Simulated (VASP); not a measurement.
VASP runs on MnAs (NiAs type) share one base input (PBE GGA, plane waves, VASP's PBE PAW potentials (set 64)) and change the settings named in each case.

POSCAR:
```
MnAs
1
    1.8972000000    -3.2860460000     0.0000000000
    1.8972000000     3.2860460000     0.0000000000
    0.0000000000     0.0000000000     5.8140000000
Mn As
2 2
Direct
  0.0000000000   0.0000000000   0.5000000000
  0.0000000000   0.0000000000   0.0000000000
  0.3333330000   0.6666670000   0.2500000000
  0.6666670000   0.3333330000   0.7500000000
```

### INCAR
```
# general
SYSTEM   =  MnAs
PREC     =  Accurate
ENCUT    =  400   # plane-wave cut-off (eV)
LREAL    =  .FALSE.
LASPH    =  .TRUE.   # aspherical one-centre terms

# electronic loop
EDIFF    =  1E-6   # SCF stop (eV)
NELM     =  100
ALGO     =  Normal   # blocked Davidson
LMAXMIX  =  4   # l cut-off of mixed one-centre charges

# smearing
ISMEAR   =  1   # Methfessel-Paxton
SIGMA    =  0.1   # width (eV)

# functional
GGA      =  PE   # PBE

# spin
ISPIN    =  2
MAGMOM   =  3.6 3.6 0.0 0.0

# ions
ISIF     =  2   # forces and stress, cell fixed

# output
LWAVE    =  .FALSE.
LCHARG   =  .FALSE.
LORBIT   =  10
```

### KPOINTS
```
kpoints
0
G
8 8 5
0 0 0
```

POTCAR, in this order: Mn_pv As (PBE.64 set). Program: vasp_std.

```tsv
change	E(σ→0) (eV/atom)	plane waves
base run	-7.0175	1339
PREC = Low	-7.0177	1339
PREC = Normal	-7.0176	1339
PREC = Single	-7.0184	1339
ADDGRID = .TRUE.	-7.0175	1339
LASPH = .FALSE.	(withheld)	1339
LREAL = Auto	-7.0179	1339
```

### Question
Complete the blank.

### Answer

- LASPH = .FALSE., E(σ→0) (eV/atom): -7.0151

The moments were started parallel, and other spin orders were not tried in this run.

The compound is MnAs in the NiAs type structure. The cell was not relaxed at this level.
